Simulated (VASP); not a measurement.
Here is the system:

```
CELL_PARAMETERS angstrom
      3.55439     0.00000     0.00000
     -1.77720     3.07820     0.00000
      0.00000     0.00000     5.56844
ATOMIC_POSITIONS crystal
  Cr 0.00000 0.00000 0.50000
  Cr 0.00000 0.00000 0.00000
  Se 0.66667 0.33333 0.75000
  Se 0.33333 0.66667 0.25000
```

Calculation: LDA (Ceperley-Alder, Perdew-Zunger), VASP's LDA PAW potentials (set 64) (plane waves; VASP). Run with 400 eV cut-off, 11×11×6 Γ-centred mesh, tetrahedra with Blöchl corrections, potentials Cr_pv Se.

The run has a spin-polarised start. The state computed is ferromagnetic. Other spin orders were not tried in this run.

### Question
What does the run give for the cell moment, energy per atom (σ→0), band gap (on the k-mesh) with the smallest direct gap where there is one?

### Answer

| Property | Value |
|---|---|
| band gap (on the k-mesh) | none (metal, semimetal or under 0.01 eV) |
| cell moment | 4.88 μB |
| energy per atom (σ→0) | -7.523 eV/atom |

### Question
Give the moment on each site (PAW-sphere projection).

### Answer

```csv
site,moment (μB)
Cr1,2.31
Cr2,2.31
Se3,-0.02
Se4,-0.02
```

The absolute energy has meaning only against runs of the same code, potentials and settings.

The structure comes from a computed database's CrSe entry (P6_3/mmc); how it stands against other phases isn't given here. It was relaxed first, which changed the volume by -20 %.
